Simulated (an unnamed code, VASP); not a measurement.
# Cross-check of Ag2Pd3 (Ag-Pd-Pd-Pd-Ag stack, (111) layers) between VASP and the unnamed code, part 2 of 3

Aim: how closely do two programs agree when they are given the same cell, functional and k mesh? The cell is taken from a series of runs on this material, whose earlier steps may have relaxed, scaled, displaced or heated it; both programs get it as it stands.

VASP 6.6.1 and the unnamed code.

So far: Set-up; the unnamed code: zone-centre phonons, PBEsol.

## 3. VASP: zone-centre phonons, PBEsol

Level of this step: PBEsol; plane waves and PAW (Ag, Pd) (VASP).

The same cell, functional, mesh and smearing now go to VASP, with its own data sets.

Lines of VASP's logs that name or quote its potential files are left out.

INCAR

```
SYSTEM = Ag2Pd3
PREC = Accurate
ENCUT = 500
EDIFF = 1E-08
NELM = 120
ISMEAR = 1
SIGMA = 0.2
LREAL = .FALSE.
ALGO = Normal
GGA = PS
NBANDS = 32
LASPH = .TRUE.
LORBIT = 11
LWAVE = .FALSE.
LCHARG = .FALSE.
ISIF = 2
IBRION = 8
GGA_COMPAT = .FALSE.
NELMDL = -8
KPAR = 2
```

POSCAR

```
Ag2Pd3
1.0
    2.7520143783     -0.0000028882      0.0000000000
   -1.3760046879      2.3833158073      0.0000000000
    0.0000000000      0.0000000000     41.7671398593
Ag Pd
2 3
Direct
    0.9999999999      1.0000000000      0.1299681443
    0.3333333333      0.6666666666      0.3484838173
    0.3333333333      0.6666666666      0.1852745194
    0.6666666666      0.3333333333      0.2392259808
    0.9999999999      1.0000000000      0.2931774422
```

KPOINTS

```
Automatic mesh
0
Gamma
6 6 1
0 0 0
```

PAW data sets: Ag and Pd (PBE family, release 64).

Started as:

```
> mpirun -np 2 vasp_std
```

Log:

```text
[banner, memory and clock lines left out]
running    2 mpi-ranks, on    1 nodes
 distrk:  each k-point on    1 cores,    2 groups
 distr:  one band on    1 cores,    1 groups

 POSCAR found type information on POSCAR AgPd
 POSCAR found :  2 types and       5 ions
|                                                                             |
|               ----> ADVICE to this user running VASP <----                  |
|                                                                             |
|     You enforced a specific xc type in the INCAR file but a different       |
|     [... a line on the potential file left out ...]
|     I HOPE YOU KNOW WHAT YOU ARE DOING!                                     |
|                                                                             |

 LDA part: xc-table for (Slater+PW92), standard interpolation
 POSCAR, INCAR and KPOINTS ok, starting setup
 FFT: planning ... GRIDC
 FFT: planning ... GRID_SOFT
 FFT: planning ... GRID
 WAVECAR not read
 entering main loop
       N       E                     dE             d eps       ncg     rms          rms(c)
DAV:   1     0.334559326412E+03    0.33456E+03   -0.21989E+04   464   0.129E+03
DAV:   2    -0.121167083785E+02   -0.34668E+03   -0.33529E+03   592   0.280E+02
DAV:   3    -0.256852583451E+02   -0.13569E+02   -0.13243E+02   504   0.576E+01
DAV:   4    -0.259076703952E+02   -0.22241E+00   -0.22223E+00   624   0.767E+00
DAV:   5    -0.259115812502E+02   -0.39109E-02   -0.39079E-02   576   0.966E-01
DAV:   6    -0.259117637399E+02   -0.18249E-03   -0.18249E-03   640   0.195E-01
DAV:   7    -0.259117713565E+02   -0.76166E-05   -0.76165E-05   576   0.345E-02
DAV:   8    -0.259117718602E+02   -0.50378E-06   -0.50370E-06   600   0.822E-03    0.161E+01
DAV:   9    -0.247427187996E+02    0.11691E+01   -0.17135E+01   488   0.478E+01    0.114E+01
DAV:  10    -0.256809315583E+02   -0.93821E+00   -0.15548E+01   512   0.385E+01    0.998E+00
DAV:  11    -0.239927370307E+02    0.16882E+01   -0.19546E+00   512   0.258E+01    0.440E+00
DAV:  12    -0.238225786989E+02    0.17016E+00   -0.10924E+00   536   0.144E+01    0.275E+00
DAV:  13    -0.238370018713E+02   -0.14423E-01   -0.13492E+00   504   0.102E+01    0.252E+00
DAV:  14    -0.237611335061E+02    0.75868E-01   -0.60313E-01   504   0.621E+00    0.944E-01
[...]
DAV:  27    -0.237440361614E+02   -0.38711E-05   -0.61073E-08   344   0.737E-04    0.282E-04
DAV:  28    -0.237440374942E+02   -0.13329E-05   -0.22899E-08   336   0.514E-04    0.129E-04
DAV:  29    -0.237440381455E+02   -0.65129E-06   -0.10012E-08   336   0.387E-04    0.802E-05
DAV:  30    -0.237440383563E+02   -0.21076E-06   -0.23755E-09   328   0.201E-04    0.466E-05
DAV:  31    -0.237440384546E+02   -0.98323E-07   -0.73193E-10   336   0.864E-05    0.209E-05
DAV:  32    -0.237440384953E+02   -0.40646E-07   -0.12083E-10   296   0.501E-05    0.663E-06
DAV:  33    -0.237440385121E+02   -0.16822E-07    0.21201E-11   304   0.243E-05    0.565E-06
DAV:  34    -0.237440385164E+02   -0.42801E-08    0.14010E-10   312   0.139E-05
   1 F= -.23744039E+02 E0= -.23737219E+02  d E =-.204595E-01
 Linear response reoptimize wavefunctions to high precision
DAV:   1    -0.237440385185E+02   -0.20982E-08    0.13731E-10   312   0.200E-05
DAV:   2    -0.237440385187E+02   -0.23283E-09    0.14148E-10   320   0.480E-06
DAV:   3    -0.237440385187E+02    0.29104E-10    0.14729E-10   320   0.212E-06
 Linear response DOF=           6
 Linear response progress:
  Degree of freedom:   1/  6
       N       E                     dE             d eps       ncg     rms          rms(c)
RMM:   1    -0.282576451228E+00   -0.28258E+00   -0.19747E-01  2145   0.274E+00
RMM:   2    -0.281594318307E+00    0.98213E-03   -0.16198E-03  1922   0.257E-01    0.731E-02
RMM:   3    -0.281057945008E+00    0.53637E-03   -0.16146E-04  1900   0.623E-02    0.385E-02
RMM:   4    -0.280608009623E+00    0.44994E-03   -0.25293E-04  1959   0.725E-02    0.702E-03
RMM:   5    -0.280547015106E+00    0.60995E-04   -0.51557E-06  1950   0.122E-02    0.391E-03
RMM:   6    -0.280505068053E+00    0.41947E-04   -0.11750E-06  2017   0.527E-03    0.700E-03
RMM:   7    -0.280479875096E+00    0.25193E-04   -0.79629E-07  2036   0.439E-03    0.128E-03
RMM:   8    -0.280478879136E+00    0.99596E-06   -0.48300E-08  2024   0.850E-04    0.383E-04
RMM:   9    -0.280476555773E+00    0.23234E-05   -0.47130E-08  2030   0.350E-04    0.219E-04
RMM:  10    -0.280474895629E+00    0.16601E-05    0.80246E-08  2050   0.231E-04    0.425E-05
RMM:  11    -0.280473937813E+00    0.95782E-06    0.11904E-07  2048   0.585E-05    0.158E-05
RMM:  12    -0.280473918562E+00    0.19252E-07   -0.63304E-08  2079   0.173E-05    0.989E-06
RMM:  13    -0.280473930344E+00   -0.11782E-07   -0.88737E-09  2078   0.965E-06    0.298E-06
RMM:  14    -0.280473931733E+00   -0.13891E-08   -0.83216E-09  1996   0.425E-06    0.147E-06
 first order change of Fermi-energy   0.63152E-04
 force on displaced ion       1 direction 1 :  -0.666  -0.000   0.000
 Linear response progress:
  Degree of freedom:   2/  6
       N       E                     dE             d eps       ncg     rms          rms(c)
RMM:   1    -0.351945382500E+00   -0.35195E+00   -0.21819E-01   775   0.291E+00
RMM:   2    -0.349512866552E+00    0.24325E-02   -0.25737E-03   673   0.313E-01    0.151E-01
[...]
Degree of freedom:   3/  6
       N       E                     dE             d eps       ncg     rms          rms(c)
RMM:   1    -0.239955441700E+00   -0.23996E+00   -0.23626E-01  2003   0.261E+00
RMM:   2    -0.238752086019E+00    0.12034E-02   -0.30552E-03  1922   0.320E-01    0.912E-02
RMM:   3    -0.238339817514E+00    0.41227E-03   -0.20833E-04  1914   0.722E-02    0.474E-02
RMM:   4    -0.238031305806E+00    0.30851E-03   -0.29941E-04  1979   0.738E-02    0.123E-02
RMM:   5    -0.237969494214E+00    0.61812E-04   -0.53359E-06  2004   0.142E-02    0.864E-03
RMM:   6    -0.237930232575E+00    0.39262E-04   -0.39422E-06  2029   0.922E-03    0.137E-02
RMM:   7    -0.237888077081E+00    0.42155E-04   -0.20622E-06  2021   0.637E-03    0.283E-03
RMM:   8    -0.237887049748E+00    0.10273E-05   -0.44421E-07  2012   0.153E-03    0.403E-04
RMM:   9    -0.237885312407E+00    0.17373E-05   -0.19848E-07  2047   0.578E-04    0.291E-04
RMM:  10    -0.237884021533E+00    0.12909E-05   -0.22837E-07  2050   0.295E-04    0.152E-04
RMM:  11    -0.237882089734E+00    0.19318E-05   -0.55425E-08  2028   0.175E-04    0.320E-05
RMM:  12    -0.237882010110E+00    0.79624E-07   -0.94555E-08  2004   0.450E-05    0.144E-05
RMM:  13    -0.237882033587E+00   -0.23477E-07    0.88619E-09  2068   0.165E-05    0.480E-06
RMM:  14    -0.237882037864E+00   -0.42774E-08   -0.11309E-08  2047   0.602E-06    0.289E-06
 first order change of Fermi-energy   0.32855E-03
 force on displaced ion       3 direction 1 :  -1.465   0.001  -0.002
 Linear response progress:
  Degree of freedom:   4/  6
       N       E                     dE             d eps       ncg     rms          rms(c)
RMM:   1    -0.315168460132E+00   -0.31517E+00   -0.27579E-01   722   0.278E+00
RMM:   2    -0.308821374208E+00    0.63471E-02   -0.38452E-03   673   0.362E-01    0.202E-01
RMM:   3    -0.309277573352E+00   -0.45620E-03   -0.53441E-04   695   0.108E-01    0.143E-01
RMM:   4    -0.310672506782E+00   -0.13949E-02   -0.17453E-03   735   0.161E-01    0.228E-01
RMM:   5    -0.309603148936E+00    0.10694E-02   -0.99039E-04   735   0.128E-01    0.107E-01
RMM:   6    -0.309469949533E+00    0.13320E-03   -0.24489E-04   699   0.754E-02    0.122E-02
RMM:   7    -0.309421009545E+00    0.48940E-04   -0.38513E-06   701   0.927E-03    0.686E-03
RMM:   8    -0.309399555500E+00    0.21454E-04   -0.41371E-06   727   0.824E-03    0.148E-02
RMM:   9    -0.309369183161E+00    0.30372E-04   -0.13378E-06   710   0.701E-03    0.111E-03
RMM:  10    -0.309364711724E+00    0.44714E-05   -0.23509E-07   714   0.127E-03    0.810E-04
RMM:  11    -0.309361592679E+00    0.31190E-05   -0.10636E-08   724   0.511E-04    0.193E-04
RMM:  12    -0.309359153247E+00    0.24394E-05   -0.16392E-07   728   0.162E-04    0.102E-04
RMM:  13    -0.309358783767E+00    0.36948E-06   -0.15995E-07   735   0.111E-04    0.654E-05
RMM:  14    -0.309358848029E+00   -0.64263E-07   -0.20034E-07   764   0.116E-04    0.330E-05
RMM:  15    -0.309358945645E+00   -0.97616E-07   -0.19355E-07   765   0.760E-05    0.208E-05
RMM:  16    -0.309358970327E+00   -0.24682E-07   -0.14458E-07   748   0.343E-05    0.120E-05
RMM:  17    -0.309358969235E+00    0.10918E-08   -0.31176E-08   749   0.257E-05    0.492E-06
 first order change of Fermi-energy  -0.21545E+00
 force on displaced ion       3 direction 3 :  -0.000   0.000  -9.226
 Linear response progress:
  Degree of freedom:   5/  6
       N       E                     dE             d eps       ncg     rms          rms(c)
RMM:   1    -0.239623786511E+00   -0.23962E+00   -0.23596E-01  1391   0.240E+00
RMM:   2    -0.238345518447E+00    0.12783E-02   -0.31677E-03  1249   0.302E-01    0.106E-01
RMM:   3    -0.237857634117E+00    0.48788E-03   -0.29896E-04  1227   0.777E-02    0.552E-02
RMM:   4    -0.237548136750E+00    0.30950E-03   -0.43498E-04  1317   0.798E-02    0.151E-02
RMM:   5    -0.237461065721E+00    0.87071E-04   -0.14978E-05  1288   0.191E-02    0.188E-02
RMM:   6    -0.237397593888E+00    0.63472E-04   -0.71960E-06  1297   0.123E-02    0.946E-03
RMM:   7    -0.237391920791E+00    0.56731E-05   -0.61618E-06  1296   0.103E-02    0.886E-04
RMM:   8    -0.237390727209E+00    0.11936E-05   -0.47577E-07  1310   0.186E-03    0.506E-04
RMM:   9    -0.237385582211E+00    0.51450E-05   -0.10862E-07  1311   0.441E-04    0.199E-04
RMM:  10    -0.237383511569E+00    0.20706E-05    0.14343E-07  1324   0.202E-04    0.280E-05
RMM:  11    -0.237383326134E+00    0.18544E-06    0.42528E-08  1339   0.481E-05    0.147E-05
RMM:  12    -0.237383231746E+00    0.94388E-07   -0.10706E-08  1342   0.178E-05    0.388E-06
RMM:  13    -0.237383228273E+00    0.34726E-08   -0.95479E-09  1267   0.607E-06    0.191E-06
 first order change of Fermi-energy  -0.11151E-03
 force on displaced ion       4 direction 1 :  -1.586   0.000   0.000
 Linear response progress:
  Degree of freedom:   6/  6
       N       E                     dE             d eps       ncg     rms          rms(c)
RMM:   1    -0.312562845245E+00   -0.31256E+00   -0.25727E-01   788   0.257E+00
RMM:   2    -0.306505872016E+00    0.60570E-02   -0.38956E-03   677   0.350E-01    0.194E-01
RMM:   3    -0.306995724278E+00   -0.48985E-03   -0.46811E-04   694   0.976E-02    0.166E-01
RMM:   4    -0.307783470511E+00   -0.78775E-03   -0.87438E-04   729   0.120E-01    0.183E-01
RMM:   5    -0.307005814878E+00    0.77766E-03   -0.63819E-04   721   0.115E-01    0.213E-02
RMM:   6    -0.306967600361E+00    0.38215E-04   -0.19612E-05   712   0.214E-02    0.129E-02
RMM:   7    -0.306897432796E+00    0.70168E-04   -0.61073E-06   720   0.114E-02    0.141E-02
RMM:   8    -0.306875066160E+00    0.22367E-04   -0.35349E-06   727   0.909E-03    0.791E-03
RMM:   9    -0.306868937811E+00    0.61283E-05   -0.10168E-06   702   0.422E-03    0.919E-04
RMM:  10    -0.306864033048E+00    0.49048E-05   -0.42827E-08   723   0.885E-04    0.219E-04
RMM:  11    -0.306861606292E+00    0.24268E-05    0.14923E-07   728   0.151E-04    0.109E-04
RMM:  12    -0.306860537379E+00    0.10689E-05   -0.25637E-07   732   0.928E-05    0.534E-05
RMM:  13    -0.306860350160E+00    0.18722E-06   -0.21298E-07   738   0.504E-05    0.142E-05
RMM:  14    -0.306860319970E+00    0.30189E-07   -0.10085E-07   741   0.202E-05    0.720E-06
RMM:  15    -0.306860302188E+00    0.17782E-07   -0.55046E-08   755   0.131E-05    0.471E-06
RMM:  16    -0.306860295503E+00    0.66851E-08   -0.30653E-08   733   0.107E-05    0.264E-06
 first order change of Fermi-energy   0.47136E-03
 force on displaced ion       4 direction 3 :  -0.000   0.000 -10.894
 Linear response finished
```

Hardware: 2 MPI ranks of Intel Xeon Platinum 8259CL at 2.50GHz (Skylake/Cascade Lake), shared host.

(Part 2 of 3 ends here.)

[Lines on the potential files, build, host, timing and source positions are cut from VASP's logs without a mark.]

[Logs are printed without paths, hosts, clocks, repeated set-up lines and the standing remarks that a program may print on its own settings, such as how far it seeks lower states.]

[Hosts, paths, dates, database ids (printed as entryN), source tags and the programs' standing remarks are cut or masked in the printed files.]

[VASP runs that did not converge can be left out without a line of their own.]
